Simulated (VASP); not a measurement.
# Al(100), as cut: electronic structure, part 2 of 3

Wanted: what it costs to take an electron out of Al(100), held as cut.

VASP 6.6.1; PBE; plane waves and PAW (Al).

So far. Step 2 (Vacuum level and density of states): The vacuum level lies 4.24 eV above the Fermi level at the upper face; both faces agree, as the slab has next to no dipole.

### 3. The slab in a field, field -0.05

A field across the slab, with the atoms held, gives the electronic response: the dipole changes linearly with the field, and the energy has a linear term from the slab's own dipole and a quadratic one from its polarisability.

The input, INCAR:

```
SYSTEM = Al
PREC = Normal
ENCUT = 300
EDIFF = 1E-06
NELM = 120
ISMEAR = -1
SIGMA = 0.1
LREAL = .FALSE.
ALGO = Fast
GGA = PE
NBANDS = 22
LORBIT = 11
LWAVE = .FALSE.
LCHARG = .FALSE.
KPAR = 4
LASPH = .TRUE.
IDIPOL = 3
LDIPOL = .TRUE.
DIPOL = 0.5 0.5 0.5
EFIELD = -0.05
LVHAR = .TRUE.
```

The input, POSCAR:

```
Al
1.0
    2.8637824638      0.0000000000      0.0000000000
    0.0000000000      2.8637824638      0.0000000000
    0.0000000000      0.0000000000     34.2000000000
Al
9
Direct
    0.0000000000      0.0000000000      0.2631578947
    0.5000000000      0.5000000000      0.3223684211
    0.0000000000      0.0000000000      0.3815789474
    0.5000000000      0.5000000000      0.4407894737
    0.0000000000      0.0000000000      0.5000000000
    0.5000000000      0.5000000000      0.5592105263
    0.0000000000      0.0000000000      0.6184210526
    0.5000000000      0.5000000000      0.6776315789
    0.0000000000      0.0000000000      0.7368421053
```

The input, KPOINTS:

```
Automatic mesh
0
Gamma
18 18 1
0 0 0
```

PAW data sets: Al (PBE family, release 64).

Command:

```console
$ mpirun -np 4 vasp_std
```

What it wrote:

```text
[banner, memory and clock lines left out]
running    4 mpi-ranks, on    1 nodes
 distrk:  each k-point on    1 cores,    4 groups
 distr:  one band on    1 cores,    1 groups

 POSCAR found type information on POSCAR Al
 POSCAR found :  1 types and       9 ions
 LDA part: xc-table for (Slater+PW92), standard interpolation
 POSCAR, INCAR and KPOINTS ok, starting setup
 FFT: planning ... GRIDC
 FFT: planning ... GRID_SOFT
 FFT: planning ... GRID
 WAVECAR not read
 entering main loop
       N       E                     dE             d eps       ncg     rms          rms(c)
DAV:   1     0.453343492469E+02    0.45334E+02   -0.65207E+03  2428   0.581E+02
DAV:   2    -0.300214706680E+02   -0.75356E+02   -0.70917E+02  3254   0.120E+02
DAV:   3    -0.336791243234E+02   -0.36577E+01   -0.35257E+01  3400   0.253E+01
DAV:   4    -0.338113586309E+02   -0.13223E+00   -0.12920E+00  3838   0.544E+00
DAV:   5    -0.338148300440E+02   -0.34714E-02   -0.34291E-02  3704   0.800E-01    0.435E+00
RMM:   6    -0.617220628354E+02   -0.27907E+02   -0.30055E+01  4309   0.117E+01    0.888E+00
RMM:   7    -0.356627794902E+02    0.26059E+02   -0.27029E+00  3144   0.364E+00    0.426E+00
RMM:   8    -0.329357105723E+02    0.27271E+01   -0.13799E+00  3186   0.214E+00    0.199E+00
RMM:   9    -0.331029634885E+02   -0.16725E+00   -0.36265E-01  3009   0.155E+00    0.141E+00
RMM:  10    -0.329220287782E+02    0.18093E+00   -0.13582E-01  3361   0.914E-01    0.914E-01
RMM:  11    -0.327768701149E+02    0.14516E+00   -0.31293E-02  3179   0.515E-01    0.260E-01
RMM:  12    -0.327765453345E+02    0.32478E-03   -0.80245E-03  3115   0.285E-01    0.196E-01
RMM:  13    -0.327719610722E+02    0.45843E-02   -0.34030E-03  3209   0.181E-01    0.640E-02
RMM:  14    -0.327713958182E+02    0.56525E-03   -0.98601E-04  3205   0.110E-01    0.413E-02
RMM:  15    -0.327715606420E+02   -0.16482E-03   -0.51955E-04  3113   0.691E-02    0.298E-02
RMM:  16    -0.327718183269E+02   -0.25768E-03   -0.12065E-04  3091   0.430E-02    0.121E-02
RMM:  17    -0.327721225593E+02   -0.30423E-03   -0.10448E-04  2883   0.325E-02    0.866E-03
RMM:  18    -0.327722774799E+02   -0.15492E-03   -0.17439E-05  2860   0.189E-02    0.473E-03
RMM:  19    -0.327723717759E+02   -0.94296E-04   -0.95944E-06  2724   0.117E-02    0.818E-03
RMM:  20    -0.327723939745E+02   -0.22199E-04   -0.32939E-06  2340   0.743E-03    0.319E-03
RMM:  21    -0.327724058947E+02   -0.11920E-04   -0.13630E-06  2122   0.521E-03    0.152E-03
RMM:  22    -0.327724120384E+02   -0.61437E-05   -0.90321E-07  2102   0.398E-03    0.745E-04
RMM:  23    -0.327724215747E+02   -0.95362E-05   -0.50883E-07  1761   0.306E-03    0.522E-04
RMM:  24    -0.327724261389E+02   -0.45642E-05   -0.24970E-07  1497   0.240E-03    0.182E-04
RMM:  25    -0.327724284443E+02   -0.23054E-05   -0.11010E-07  1315   0.196E-03    0.126E-04
RMM:  26    -0.327724294316E+02   -0.98733E-06   -0.57891E-08  1143   0.170E-03
   1 F= -.32772429E+02 E0= -.32711909E+02  d E =-.121040E+00
```

Elapsed: 38 s, on 4 MPI ranks of AMD EPYC 7R43, shared host; peak memory 0.78 GiB.

Parts of OUTCAR (step 3):

```text
The static configuration has the point symmetry D_4h.

 Found     55 irreducible k-points:

   k-points           NKPTS =     55   k-points in BZ     NKDIM =     55   number of bands    NBANDS=     22

   NELECT =      27.0000    total number of electrons

 dipolmoment           0.000000      0.000000     -0.044228 electrons x Angstroem

 E-fermi :   2.2948

 k-point     1 :       0.0000    0.0000    0.0000
  band No.  band energies     occupation
    ...
      7      -3.9986      2.00000
      8      -2.6109      2.00000
      9      -1.0122      2.00000
     10      -0.0802      2.00000
     11       2.1413      1.64546
     12       3.7909      0.00000
     13       5.2238      0.00000
     14       6.1300      0.00000
     15       6.4971      0.00000
     16       7.6554      0.00000
    ...

 k-point     2 :       0.0556    0.0000    0.0000
  band No.  band energies     occupation
    ...
      7      -3.9445      2.00000
      8      -2.5573      2.00000
      9      -0.9589      2.00000
     10      -0.0287      2.00000
     11       2.1929      1.46943
     12       3.8411      0.00000
     13       5.2745      0.00000
     14       6.1821      0.00000
     15       6.3595      0.00000
     16       6.5482      0.00000
    ...

  Total       -1.7427160     -1.7427160     -0.6197833      0.0000000     -0.0000000      0.0000000
  in kB       -9.9547656     -9.9547656     -3.5403342      0.0000000     -0.0000000      0.0000000
  external PRESSURE =      -7.8166218 kB  Pullay stress =       0.0000000 kB

 POSITION                                       TOTAL-FORCE (eV/Angst)
 -----------------------------------------------------------------------------------
      0.00000      0.00000      9.00000        -0.000000     -0.000000     -0.040450
      1.43189      1.43189     11.02500         0.000000     -0.000000      0.053458
      0.00000      0.00000     13.05000         0.000000     -0.000000      0.049971
      1.43189      1.43189     15.07500         0.000000      0.000000      0.021596
      0.00000      0.00000     17.10000        -0.000000     -0.000000     -0.000282
      1.43189      1.43189     19.12500         0.000000     -0.000000     -0.021733
      0.00000      0.00000     21.15000         0.000000     -0.000000     -0.050389
      1.43189      1.43189     23.17500         0.000000     -0.000000     -0.054459
      0.00000      0.00000     25.20000         0.000000      0.000000      0.042289
 -----------------------------------------------------------------------------------
    total drift:                               -0.000000     -0.000000     -0.000005

  FREE ENERGIE OF THE ION-ELECTRON SYSTEM (eV)
  ---------------------------------------------------
  free  energy   TOTEN  =       -32.7724294316 eV

  energy  without entropy=      -32.6513893607  energy(sigma->0) =      -32.71190940

 vacuum level on the upper side and lower side of the slab         6.879         6.190

 total charge
# of ion       s       p       d       tot
------------------------------------------
    1        0.470   0.295   0.000   0.765
    2        0.429   0.342   0.000   0.771
    3        0.431   0.340   0.000   0.771
    4        0.430   0.340   0.000   0.770
    5        0.427   0.344   0.000   0.771
    6        0.430   0.340   0.000   0.770
    7        0.431   0.340   0.000   0.771
    8        0.429   0.342   0.000   0.771
    9        0.471   0.295   0.000   0.765
--------------------------------------------------
tot          3.947   2.977   0.000   6.924

[... 7 parts as in an earlier step ...]

[... 5 further parts left out ...]
```

Numbers from this step:

```
electronic cycles : 26
dipole moment     : 0, 0, -0.04423 e·Å
```

The planar average of the electrostatic potential oscillates, so the rows of the table below give means over windows of 2.05 Å about each position, cut where the curve ends. Its maxima inside the range that stand out by 2 % of the span (Å: eV): 10.0: -2.02, 12.1: -2.02, 14.0: -1.98, 16.1: -1.99, 18.1: -1.99, 20.2: -1.98, 22.1: -2.02, 24.2: -2.02. Its minima: 9.0: -15.1, 11.1: -15.3, 13.0: -15.2, 15.0: -15.3, 17.1: -15.3, 19.2: -15.3, 21.2: -15.2, 23.1: -15.3, 25.2: -15.1.

Zero at the Fermi level. The planar average of the electrostatic potential by height; means over each step:

height (Å), planar average of the electrostatic potential (eV) and a bar from the least value:
```
     1.02        4.0 #############################
     3.07        4.0 #############################
     5.12        4.1 #############################
     7.17        3.0 ##########################
     9.22       -7.7 #
    11.28       -7.9 
    13.32       -7.9 
    15.37       -7.9 
    17.42       -7.9 
    19.47       -7.9 
    21.52       -7.9 
    23.57       -7.9 
    25.62       -6.4 ####
    27.67        4.0 #############################
    29.72        4.4 ##############################
    31.77        4.5 ##############################
    33.82        4.5 ##############################
```

Force by atom:

```tsv
atom	x (eV/Å)	y (eV/Å)	z (eV/Å)	size
Al1	0.0000	0.0000	-0.0404	0.0404
Al2	0.0000	0.0000	0.0535	0.0535
Al3	0.0000	0.0000	0.0500	0.0500
Al4	0.0000	0.0000	0.0216	0.0216
Al5	0.0000	0.0000	-0.0003	0.0003
Al6	0.0000	0.0000	-0.0217	0.0217
Al7	0.0000	0.0000	-0.0504	0.0504
Al8	0.0000	0.0000	-0.0545	0.0545
Al9	0.0000	0.0000	0.0423	0.0423
```

VASP counts the dipole in electrons times Å, so a positive number points the physical dipole along −c. A positive EFIELD is likewise a physical field along −c.

Energy at zero smearing: -32.71191 eV.

### 4. The slab in a field, field 0.05

Changes to INCAR since step 3:

```diff
@@ -19,3 +19,3 @@
 DIPOL = 0.5 0.5 0.5
-EFIELD = -0.05
+EFIELD = 0.05
 LVHAR = .TRUE.
```

POSCAR is that of step 3.

KPOINTS is that of step 3.

Command:

```console
$ mpirun -np 4 vasp_std
```

What it wrote:

```text
[... set-up lines as in an earlier step ...]
 entering main loop
       N       E                     dE             d eps       ncg     rms          rms(c)
DAV:   1     0.453919371280E+02    0.45392E+02   -0.65202E+03  2420   0.581E+02
DAV:   2    -0.299674514326E+02   -0.75359E+02   -0.71142E+02  3276   0.120E+02
DAV:   3    -0.336709192459E+02   -0.37035E+01   -0.35725E+01  3354   0.254E+01
DAV:   4    -0.338113884292E+02   -0.14047E+00   -0.13699E+00  3926   0.557E+00
DAV:   5    -0.338148273078E+02   -0.34389E-02   -0.33890E-02  3736   0.773E-01    0.435E+00
RMM:   6    -0.617826658559E+02   -0.27968E+02   -0.30503E+01  4299   0.116E+01    0.889E+00
RMM:   7    -0.356585138950E+02    0.26124E+02   -0.27610E+00  3153   0.367E+00    0.426E+00
RMM:   8    -0.329358098746E+02    0.27227E+01   -0.13607E+00  3191   0.214E+00    0.199E+00
RMM:   9    -0.331066417056E+02   -0.17083E+00   -0.37034E-01  3028   0.156E+00    0.142E+00
RMM:  10    -0.329222157554E+02    0.18443E+00   -0.14047E-01  3365   0.913E-01    0.915E-01
RMM:  11    -0.327768369021E+02    0.14538E+00   -0.31257E-02  3166   0.511E-01    0.257E-01
RMM:  12    -0.327765478821E+02    0.28902E-03   -0.74943E-03  3130   0.285E-01    0.196E-01
RMM:  13    -0.327722192064E+02    0.43287E-02   -0.36957E-03  3224   0.185E-01    0.727E-02
RMM:  14    -0.327714545478E+02    0.76466E-03   -0.10328E-03  3242   0.111E-01    0.449E-02
RMM:  15    -0.327715782830E+02   -0.12374E-03   -0.51554E-04  3079   0.695E-02    0.309E-02
RMM:  16    -0.327718224261E+02   -0.24414E-03   -0.13227E-04  3034   0.440E-02    0.112E-02
RMM:  17    -0.327721267377E+02   -0.30431E-03   -0.10482E-04  2917   0.329E-02    0.883E-03
RMM:  18    -0.327722831345E+02   -0.15640E-03   -0.17882E-05  2866   0.192E-02    0.496E-03
RMM:  19    -0.327723654145E+02   -0.82280E-04   -0.85566E-06  2682   0.114E-02    0.808E-03
RMM:  20    -0.327723948356E+02   -0.29421E-04   -0.35920E-06  2340   0.752E-03    0.288E-03
RMM:  21    -0.327724064383E+02   -0.11603E-04   -0.11376E-06  2069   0.510E-03    0.143E-03
RMM:  22    -0.327724119667E+02   -0.55284E-05   -0.10005E-06  2118   0.399E-03    0.644E-04
RMM:  23    -0.327724218743E+02   -0.99075E-05   -0.54802E-07  1754   0.306E-03    0.378E-04
RMM:  24    -0.327724264186E+02   -0.45443E-05   -0.25725E-07  1534   0.240E-03    0.220E-04
RMM:  25    -0.327724283462E+02   -0.19276E-05   -0.90491E-08  1285   0.190E-03    0.168E-04
RMM:  26    -0.327724293591E+02   -0.10129E-05   -0.54528E-08  1171   0.167E-03    0.249E-04
RMM:  27    -0.327724296541E+02   -0.29498E-06   -0.25958E-08   907   0.151E-03
   1 F= -.32772430E+02 E0= -.32711910E+02  d E =-.121040E+00
```

Elapsed: 41 s, on 4 MPI ranks; peak memory 0.79 GiB.

From OUTCAR (step 4):

```text
The static configuration has the point symmetry D_4h.

 Found     55 irreducible k-points:

   NELECT =      27.0000    total number of electrons

 dipolmoment           0.000000      0.000000      0.044223 electrons x Angstroem

 E-fermi :   2.2948

 k-point     1 :       0.0000    0.0000    0.0000
  band No.  band energies     occupation
    ...
      7      -3.9986      2.00000
      8      -2.6109      2.00000
      9      -1.0122      2.00000
     10      -0.0802      2.00000
     11       2.1413      1.64546
     12       3.7909      0.00000
     13       5.2236      0.00000
     14       6.1284      0.00000
     15       6.4984      0.00000
     16       7.6555      0.00000
    ...

 k-point     2 :       0.0556    0.0000    0.0000
  band No.  band energies     occupation
    ...
      7      -3.9445      2.00000
      8      -2.5573      2.00000
      9      -0.9589      2.00000
     10      -0.0287      2.00000
     11       2.1930      1.46943
     12       3.8411      0.00000
     13       5.2743      0.00000
     14       6.1805      0.00000
     15       6.3595      0.00000
     16       6.5494      0.00000
    ...

  Total       -1.7427400     -1.7427400     -0.6197855      0.0000000      0.0000000      0.0000000
  in kB       -9.9549029     -9.9549029     -3.5403473      0.0000000      0.0000000      0.0000000
  external PRESSURE =      -7.8167177 kB  Pullay stress =       0.0000000 kB

 POSITION                                       TOTAL-FORCE (eV/Angst)
 -----------------------------------------------------------------------------------
      0.00000      0.00000      9.00000        -0.000000     -0.000000     -0.042285
      1.43189      1.43189     11.02500         0.000000     -0.000000      0.054461
      0.00000      0.00000     13.05000        -0.000000     -0.000000      0.050388
      1.43189      1.43189     15.07500        -0.000000     -0.000000      0.021735
      0.00000      0.00000     17.10000        -0.000000      0.000000      0.000277
      1.43189      1.43189     19.12500        -0.000000     -0.000000     -0.021595
      0.00000      0.00000     21.15000         0.000000      0.000000     -0.049973
      1.43189      1.43189     23.17500        -0.000000     -0.000000     -0.053460
      0.00000      0.00000     25.20000        -0.000000      0.000000      0.040451
 -----------------------------------------------------------------------------------
    total drift:                               -0.000000     -0.000000      0.000003

  FREE ENERGIE OF THE ION-ELECTRON SYSTEM (eV)
  ---------------------------------------------------
  free  energy   TOTEN  =       -32.7724296541 eV

  energy  without entropy=      -32.6513895223  energy(sigma->0) =      -32.71190959

 vacuum level on the upper side and lower side of the slab         6.190         6.879

 total charge
# of ion       s       p       d       tot
------------------------------------------
    1        0.471   0.295   0.000   0.765
    2        0.429   0.342   0.000   0.771
    3        0.431   0.340   0.000   0.771
    4        0.430   0.340   0.000   0.770
    5        0.427   0.344   0.000   0.771
    6        0.430   0.340   0.000   0.770
    7        0.431   0.340   0.000   0.771
    8        0.429   0.342   0.000   0.771
    9        0.470   0.295   0.000   0.765
--------------------------------------------------
tot          3.947   2.977   0.000   6.924

[... 11 parts as in an earlier step ...]

[... 2 further parts left out ...]
```

Numbers from this step:

```yaml
electronic_cycles: 27
dipole_moment: 0, 0, 0.04422 e·Å
```

The planar average of the electrostatic potential oscillates, so the rows of the table below give means over windows of 2.05 Å about each position, cut where the curve ends. Its maxima inside the range that stand out by 2 % of the span (Å: eV): 10.0: -2.02, 12.1: -2.02, 14.0: -1.98, 16.1: -1.99, 18.1: -1.99, 20.2: -1.98, 22.1: -2.02, 24.2: -2.02. Its minima: 9.0: -15.1, 11.1: -15.3, 13.0: -15.2, 15.0: -15.3, 17.1: -15.3, 19.2: -15.3, 21.2: -15.2, 23.1: -15.3, 25.2: -15.1.

Zero at the Fermi level. Table of planar average of the electrostatic potential by height; means over each step:

```tsv
height (Å)	planar average of the electrostatic potential (eV)
1.02	4.53
3.07	4.45
5.12	4.34
7.17	3.07
9.22	-7.67
11.28	-7.90
13.32	-7.88
15.37	-7.90
17.42	-7.91
19.47	-7.91
21.52	-7.91
23.57	-7.93
25.62	-6.39
27.67	3.94
29.72	4.10
31.77	3.99
33.82	3.93
```

Force by atom:

```tsv
atom	x (eV/Å)	y (eV/Å)	z (eV/Å)	size
Al1	0.0000	0.0000	-0.0423	0.0423
Al2	0.0000	0.0000	0.0545	0.0545
Al3	0.0000	0.0000	0.0504	0.0504
Al4	0.0000	0.0000	0.0217	0.0217
Al5	0.0000	0.0000	0.0003	0.0003
Al6	0.0000	0.0000	-0.0216	0.0216
Al7	0.0000	0.0000	-0.0500	0.0500
Al8	0.0000	0.0000	-0.0535	0.0535
Al9	0.0000	0.0000	0.0405	0.0405
```

Energy at zero smearing: -32.71191 eV.

(Continued in part 3 of 3.)

[Lines on the potential files, build, host, timing and source positions are cut from VASP's logs without a mark.]

[Logs are printed without paths, hosts, clocks, repeated set-up lines and the standing remarks that a program may print on its own settings, such as how far it seeks lower states.]

[Hosts, paths, dates, database ids (printed as entryN), source tags and the programs' standing remarks are cut or masked in the printed files.]

[Runs that stopped without an error message from VASP are left out.]

[In band tables of VASP the shares of atoms and orbitals are scaled to a sum of 1 inside the atoms' spheres.]
